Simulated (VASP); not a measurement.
All values below come from PBEsol GGA, VASP's PBE PAW potentials (set 64) (plane waves; VASP).

VASP ran on this input.

**INCAR**
```
! general
SYSTEM   =  Ge
PREC     =  Accurate
ENCUT    =  400   ! plane-wave cut-off (eV)
LREAL    =  F
LASPH    =  T   ! aspherical one-centre terms

! electronic loop
EDIFF    =  1E-6   ! SCF stop (eV)
NELM     =  100   ! most electronic steps
ALGO     =  Normal   ! blocked Davidson
LMAXMIX  =  4   ! l cut-off of mixed one-centre charges

! smearing
ISMEAR   =  0
SIGMA    =  0.05   ! width (eV)

! functional
GGA      =  PS   ! PBEsol

! ions
ISIF     =  2

! output
LWAVE    =  T
LCHARG   =  F
LORBIT   =  11
```

### KPOINTS
```
Regular mesh
0
G
 4 6 6
```

File KPOINTS_OPT:
```
k-points along high-symmetry lines
15
Line-mode
Reciprocal
  0.000000   0.000000   0.000000 ! GAMMA
  0.500000   0.500000   0.000000 ! S

  0.000000   0.000000   0.000000 ! GAMMA
  0.000000   0.000000   0.500000 ! Z

  0.000000   0.000000   0.000000 ! GAMMA
  0.500000   0.000000   0.000000 ! X

  0.000000   0.000000   0.000000 ! GAMMA
  0.000000   0.500000   0.000000 ! Y

  0.000000   0.000000   0.000000 ! GAMMA
  0.500000   0.000000   0.500000 ! U

  0.000000   0.000000   0.000000 ! GAMMA
  0.000000   0.500000   0.500000 ! T

  0.500000   0.500000   0.000000 ! S
  0.500000   0.500000   0.500000 ! R

  0.000000   0.000000   0.500000 ! Z
  0.500000   0.500000   0.500000 ! R
```

File POSCAR:
```
Ge
1
    5.6076351798     0.0000000000     0.0000000000
    0.0000000000     4.0321531400     0.0000000000
    0.0000000000     0.0000000000     4.0321531400
Ge
4
Direct
  0.0000000000   0.0000000000   0.0000000000
  0.2500000000   0.0000000000   0.5000000000
  0.5000000000   0.5000000000   0.5000000000
  0.7500000000   0.5000000000   0.0000000000
```

POTCAR, in this order: Ge_d (PBE.64 set). Program: vasp_std.

The resulting files:

### OSZICAR
```
       N       E                     dE             d eps       ncg     rms          rms(c)
DAV:   1     0.445299341570E+03    0.44530E+03   -0.25401E+04  2213   0.410E+03
DAV:   2     0.546158742362E+02   -0.39068E+03   -0.38514E+03  1996   0.749E+02
DAV:   3    -0.166734560965E+02   -0.71289E+02   -0.70774E+02  2243   0.202E+02
DAV:   4    -0.199415572205E+02   -0.32681E+01   -0.32644E+01  2200   0.528E+01
DAV:   5    -0.200108057503E+02   -0.69249E-01   -0.69234E-01  2330   0.826E+00    0.459E+00
DAV:   6    -0.198143859885E+02    0.19642E+00   -0.96600E-02  2451   0.298E+00    0.263E+00
DAV:   7    -0.197121777340E+02    0.10221E+00   -0.15010E-01  2135   0.297E+00    0.203E-01
DAV:   8    -0.197145976302E+02   -0.24199E-02   -0.17737E-02  2323   0.153E+00    0.945E-02
DAV:   9    -0.197149657448E+02   -0.36811E-03   -0.38903E-04  2396   0.125E-01    0.315E-02
DAV:  10    -0.197150105832E+02   -0.44838E-04   -0.83713E-05  2488   0.106E-01    0.757E-03
DAV:  11    -0.197150140080E+02   -0.34248E-05   -0.75163E-06  1906   0.216E-02    0.232E-03
DAV:  12    -0.197150140890E+02   -0.80994E-07   -0.56557E-07  1505   0.944E-03
   1 F= -.19715014E+02 E0= -.19714911E+02  d E =-.206220E-03
       N       E                     dE             ncg
       N       E                     dE             ncg
       N       E                     dE             ncg
       N       E                     dE             ncg
```

### OUTCAR
```
------------------------ aborting loop because EDIFF is reached ----------------------------------------
  FORCE on cell =-STRESS in cart. coord.  units (eV):
  Direction    XX          YY          ZZ          XY          YZ          ZX
  --------------------------------------------------------------------------------------
  Total        0.1287246     -0.1814385     -0.1814385      0.0000000      0.0000000      0.0000000
  in kB        2.2621348     -3.1884989     -3.1884989      0.0000000      0.0000000      0.0000000
  external PRESSURE =      -1.3716210 kB  Pullay stress =       0.0000000 kB
  volume of cell :       91.17
      direct lattice vectors                 reciprocal lattice vectors
     5.607635180  0.000000000  0.000000000     0.178328291  0.000000000  0.000000000
     0.000000000  4.032153140  0.000000000     0.000000000  0.248006453  0.000000000
     0.000000000  0.000000000  4.032153140     0.000000000  0.000000000  0.248006453
 POSITION                                       TOTAL-FORCE (eV/Angst)
 -----------------------------------------------------------------------------------
      0.00000      0.00000      0.00000         0.000000      0.000000      0.000000
      1.40191      0.00000      2.01608        -0.000000      0.000000     -0.000000
      2.80382      2.01608      2.01608         0.000000     -0.000000      0.000000
      4.20573      2.01608      0.00000        -0.000000     -0.000000     -0.000000
 -----------------------------------------------------------------------------------
    total drift:                               -0.000000      0.000000      0.000000
  FREE ENERGIE OF THE ION-ELECTRON SYSTEM (eV)
  ---------------------------------------------------
  free  energy   TOTEN  =       -19.7150140890 eV

  energy  without entropy=      -19.7148078689  energy(sigma->0) =      -19.71491098

 total charge

# of ion       s       p       d       tot
------------------------------------------
    1        1.130   1.252  10.022  12.404
    2        1.130   1.252  10.022  12.404
    3        1.130   1.252  10.022  12.404
    4        1.130   1.252  10.022  12.404
--------------------------------------------------
tot          4.519   5.008  40.090  49.617
```
(Selected blocks of OUTCAR.)

The crystal is Ge in a tetragonally distorted diamond structure. The ratio of the long axis to the short ones is 1.391, where cubic diamond has √2, so this isn't the unstrained crystal. The stress is accordingly anisotropic: the long axis is too short and pushes outwards, while the other two pull inwards.
